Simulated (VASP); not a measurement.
These are PBE GGA, VASP's PBE PAW potentials (set 64) (plane waves; VASP) values and carry that method's errors.

VASP ran on this input.

File POSCAR:
```
Be2C
1
    0.0000000000     2.1700000000     2.1700000000
    2.1700000000     0.0000000000     2.1700000000
    2.1700000000     2.1700000000     0.0000000000
Be C
2 1
Direct
  0.2500000000   0.2500000000   0.2500000000
  0.7500000000   0.7500000000   0.7500000000
  0.0000000000   0.0000000000   0.0000000000
```

**KPOINTS**
```
Automatic mesh
0
Gamma
5 5 5
0 0 0
```

INCAR:
```
SYSTEM=Be2C
PREC=Accurate; ENCUT=400; LREAL=.FALSE.
LASPH=.TRUE.
EDIFF=1E-6; NELM=100; ALGO=Normal
ISMEAR=-1; SIGMA=0.05
GGA=PE
ISIF=2
LWAVE=.FALSE.; LCHARG=.FALSE.
```

POTCAR, in this order: Be C (PBE.64 set). Program: vasp_std.

The resulting files:

**OUTCAR**
```
 ion  position               nearest neighbor table
   1  0.250  0.250  0.250-   3 1.88   3 1.88   3 1.88   3 1.88   2 2.17   2 2.17   2 2.17   2 2.17
                             2 2.17   2 2.17
   2  0.750  0.750  0.750-   3 1.88   3 1.88   3 1.88   3 1.88   1 2.17   1 2.17   1 2.17   1 2.17
                             1 2.17   1 2.17
   3  0.000  0.000  0.000-   2 1.88   2 1.88   2 1.88   1 1.88   2 1.88   1 1.88   1 1.88   1 1.88
  LATTYP: Found a face centered cubic cell.
 ALAT       =     4.3400000000
 Subroutine PRICEL returns:
 Original cell was already a primitive cell.
 Subroutine GETGRP returns: Found 48 space group operations
The static configuration has the point symmetry O_h .
The dynamic configuration has the point symmetry O_h .
 Subroutine INISYM returns: Found 48 space group operations
 Subroutine IBZKPT returns following result:
 Found     10 irreducible k-points:

 Following reciprocal coordinates:
            Coordinates               Weight
  0.000000  0.000000  0.000000      1.000000
  0.200000  0.000000  0.000000      8.000000
  0.400000  0.000000  0.000000      8.000000
  0.200000  0.200000  0.000000      6.000000
  0.400000  0.200000  0.000000     24.000000
 -0.400000  0.200000  0.000000     24.000000
 -0.200000  0.200000  0.000000     12.000000
  0.400000  0.400000  0.000000      6.000000
 -0.400000  0.400000  0.000000     12.000000
 -0.400000  0.400000  0.200000     24.000000
   k-points           NKPTS =     10   k-points in BZ     NKDIM =     10   number of bands    NBANDS=      8
   number of dos      NEDOS =    301   number of ions     NIONS =      3
   total plane-waves  NPLWV =   8000
   dimension x,y,z NGX =    20 NGY =   20 NGZ =   20
   dimension x,y,z NGXF=    40 NGYF=   40 NGZF=   40
   ions per type =               2   1
   PREC   = accura    normal or accurate (medium, high low for compatibility)
   ISTART =      0    job   : 0-new  1-cont  2-samecut
   ICHARG =      2    charge: 1-file 2-atom 10-const
   ISPIN  =      1    spin polarized calculation?
   LNONCOLLINEAR =      F non collinear calculations
   LSORBIT =      F    spin-orbit coupling
   INIWAV =      1    electr: 0-lowe 1-rand  2-diag
   ENCUT  =  400.0 eV  29.40 Ry    5.42 a.u.   5.00  5.00  5.00*2*pi/ulx,y,z
   NELM   =    100;   NELMIN=  2; NELMDL= -5     # of ELM steps
   EDIFF  = 0.1E-05   stopping-criterion for ELM
   LREAL  =      F    real-space projection
   NLSPLINE    = F    spline interpolate recip. space projectors
   LMAXMIX     =    2 max onsite mixed and CHGCAR
   VOSKOWN=      0    Vosko Wilk Nusair interpolation
   EDIFFG = 0.1E-04   stopping-criterion for IOM
   NSW    =      0    number of steps for IOM
   NBLOCK =      1;   KBLOCK =      1    inner block; outer block
   IBRION =     -1    ionic relax: 0-MD 1-quasi-New 2-CG
   NFREE  =      0    steps in history (QN), initial steepest desc. (CG)
   ISIF   =      2    stress and relaxation
   ISYM   =      2    0-nonsym 1-usesym 2-fastsym
   TEIN   =    0.0    initial temperature
   TEBEG  =    0.0;   TEEND  =   0.0 temperature during run
   SMASS  =  -3.00    Nose mass-parameter (am)
   PSTRESS=    0.0 pullay stress
   NELECT =       8.0000    total number of electrons
   EFERMI =   0.00;   METHOD = LEGACY
   ISMEAR =    -1;   SIGMA  =   0.05  broadening in eV -4-tet -1-fermi 0-gaus
   IALGO  =     38    algorithm
   LDIAG  =      T    sub-space diagonalisation (order eigenvalues)
   IMIX   =      4    mixing-type and parameters
     AMIX     =   0.40;   BMIX     =  1.00
     AMIX_MAG =   1.60;   BMIX_MAG =  1.00
     AMIN     =   0.10
   GGA     = PE    functional components
   VOSKOWN =     0    Vosko Wilk Nusair interpolation
   LHFCALC =     F    Hartree Fock is set to
   LHFONE  =     F    Hartree Fock one center treatment
   AEXX    =    0.0000 exact exchange contribution
   IVDW    =     0    specifies the selected vdW correction
...
```

**OSZICAR**
```
       N       E                     dE             d eps       ncg     rms          rms(c)
DAV:   1     0.260205059895E+01    0.26021E+01   -0.33095E+03   160   0.724E+02
DAV:   2    -0.182569592587E+02   -0.20859E+02   -0.18153E+02   256   0.106E+02
DAV:   3    -0.185301773935E+02   -0.27322E+00   -0.27322E+00   192   0.152E+01
DAV:   4    -0.185315125595E+02   -0.13352E-02   -0.13352E-02   248   0.109E+00
DAV:   5    -0.185315131398E+02   -0.58030E-06   -0.58060E-06   200   0.932E-03    0.532E+00
DAV:   6    -0.175007221943E+02    0.10308E+01   -0.40778E+00   168   0.113E+01    0.218E+00
DAV:   7    -0.174440485282E+02    0.56674E-01   -0.15607E-01   232   0.310E+00    0.127E+00
DAV:   8    -0.174349258918E+02    0.91226E-02   -0.99462E-03   160   0.144E+00    0.152E-01
DAV:   9    -0.174349573051E+02   -0.31413E-04   -0.61546E-05   248   0.711E-02    0.122E-01
DAV:  10    -0.174350076978E+02   -0.50393E-04   -0.18448E-04   176   0.112E-01    0.155E-02
DAV:  11    -0.174350008256E+02    0.68721E-05   -0.50072E-05   184   0.400E-02    0.236E-03
DAV:  12    -0.174350009516E+02   -0.12595E-06   -0.10212E-06   144   0.107E-02
   1 F= -.17435001E+02 E0= -.17435001E+02  d E =-.123992E-07
```

OUTCAR:
```
------------------------ aborting loop because EDIFF is reached ----------------------------------------
  FORCE on cell =-STRESS in cart. coord.  units (eV):
  Direction    XX          YY          ZZ          XY          YZ          ZX
  --------------------------------------------------------------------------------------
  Total       -0.3185099     -0.3185099     -0.3185099     -0.0000000      0.0000000      0.0000000
  in kB      -24.9703339    -24.9703339    -24.9703339     -0.0000000      0.0000000      0.0000000
  external PRESSURE =     -24.9703339 kB  Pullay stress =       0.0000000 kB
  volume of cell :       20.44
      direct lattice vectors                 reciprocal lattice vectors
     0.000000000  2.170000000  2.170000000    -0.230414747  0.230414747  0.230414747
     2.170000000  0.000000000  2.170000000     0.230414747 -0.230414747  0.230414747
     2.170000000  2.170000000  0.000000000     0.230414747  0.230414747 -0.230414747
  FREE ENERGIE OF THE ION-ELECTRON SYSTEM (eV)
  ---------------------------------------------------
  free  energy   TOTEN  =       -17.4350009516 eV

  energy  without entropy=      -17.4350009392  energy(sigma->0) =      -17.43500095
```
(Selected blocks of OUTCAR.)

At this cut-off the stress carries a Pulay error, which pulls relaxed volumes low.

The structure is a typed Be2C crystal (Fm-3m). The cell was not relaxed at this level. The k-mesh is coarse (spacing up to 0.50 per Å, 2π included), so the numbers may not be converged in it. The run is one of a series of settings (KPOINTS 5×5×5 Γ-centred mesh against the base run), some of them coarse on purpose.
